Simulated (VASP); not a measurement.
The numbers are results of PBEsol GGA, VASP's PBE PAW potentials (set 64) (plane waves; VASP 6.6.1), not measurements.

VASP ran on this input.

**KPOINTS**
```
Regular mesh
0
gamma
12 12 12
```

INCAR:
```
ENCUT = 400   # plane-wave cut-off (eV)
GGA = PS   # PBEsol
LMAXMIX = 6
ISMEAR = -5   # tetrahedra, Bloechl
EDIFF = 1E-7
LORBIT = 11   # lm-projected
PREC = Accurate
LWAVE = .False.
LREAL = .False.
ISIF = 2
NELM = 100
LASPH = .True.   # aspherical one-centre terms
SYSTEM = HgS
NEDOS = 601
LCHARG = .True.
ALGO = Normal
```

### POSCAR
```
HgS
2.9439770
  0.0000000000   1.0000000131   1.0000000131
  1.0000000131   0.0000000000   1.0000000131
  1.0000000131   1.0000000131   0.0000000000
Hg S
1 1
Cartesian
  0.0000000000   0.0000000000   0.0000000000
  0.5000000066   0.5000000066   0.5000000066
```

POTCAR, in this order: Hg S (PBE.64 set). Program: vasp_std.

The resulting files:

OSZICAR:
```
       N       E                     dE             d eps       ncg     rms          rms(c)
DAV:   1     0.977270584156E+02    0.97727E+02   -0.77487E+03  1944   0.102E+03
DAV:   2    -0.157897927851E+01   -0.99306E+02   -0.94847E+02  2147   0.262E+02
DAV:   3    -0.565939652585E+01   -0.40804E+01   -0.40637E+01  2207   0.546E+01
DAV:   4    -0.568960054587E+01   -0.30204E-01   -0.30199E-01  2132   0.491E+00
DAV:   5    -0.569002391042E+01   -0.42336E-03   -0.42336E-03  2222   0.565E-01    0.104E+01
DAV:   6    -0.529284206423E+01    0.39718E+00   -0.86358E-01  2773   0.149E+01    0.790E+00
DAV:   7    -0.528222133821E+01    0.10621E-01   -0.16173E-01  1912   0.343E+00    0.345E+00
DAV:   8    -0.527872311275E+01    0.34982E-02   -0.20083E-02  2067   0.208E+00    0.241E-01
DAV:   9    -0.527833726224E+01    0.38585E-03   -0.23964E-03  2172   0.836E-01    0.652E-02
DAV:  10    -0.527835497624E+01   -0.17714E-04   -0.19509E-04  2052   0.146E-01    0.637E-02
DAV:  11    -0.527835713727E+01   -0.21610E-05   -0.74486E-06  2237   0.224E-02    0.550E-02
DAV:  12    -0.527836398587E+01   -0.68486E-05   -0.16394E-05  1912   0.530E-02    0.268E-02
DAV:  13    -0.527836292269E+01    0.10632E-05   -0.58009E-06  2102   0.182E-02    0.125E-02
DAV:  14    -0.527836293918E+01   -0.16489E-07   -0.35857E-07  2012   0.585E-03
   1 F= -.52783629E+01 E0= -.52783629E+01  d E =0.000000E+00
```

OUTCAR:
```
------------------------ aborting loop because EDIFF is reached ----------------------------------------
  FORCE on cell =-STRESS in cart. coord.  units (eV):
  Direction    XX          YY          ZZ          XY          YZ          ZX
  --------------------------------------------------------------------------------------
  Total       -0.0047798     -0.0047798     -0.0047798      0.0000000      0.0000000      0.0000000
  in kB       -0.1500677     -0.1500677     -0.1500677      0.0000000      0.0000000      0.0000000
  external PRESSURE =      -0.1500677 kB  Pullay stress =       0.0000000 kB
  volume of cell :       51.03
      direct lattice vectors                 reciprocal lattice vectors
     0.000000000  2.943977039  2.943977039    -0.169838281  0.169838281  0.169838281
     2.943977039  0.000000000  2.943977039     0.169838281 -0.169838281  0.169838281
     2.943977039  2.943977039  0.000000000     0.169838281  0.169838281 -0.169838281
  FREE ENERGIE OF THE ION-ELECTRON SYSTEM (eV)
  ---------------------------------------------------
  free  energy   TOTEN  =        -5.2783629392 eV

  energy  without entropy=       -5.2783629392  energy(sigma->0) =       -5.27836294

 total charge

# of ion       s       p       d       tot
------------------------------------------
    1        0.681   0.416   9.393  10.490
    2        1.338   2.289   0.000   3.627
--------------------------------------------------
tot          2.019   2.706   9.393  14.117
```
(Selected blocks of OUTCAR.)

For a metal the tetrahedron method with Blöchl corrections gives inexact stress and forces.

The compound is HgS in the zinc blende structure, metacinnabar; cinnabar is the stable form. It was relaxed first.
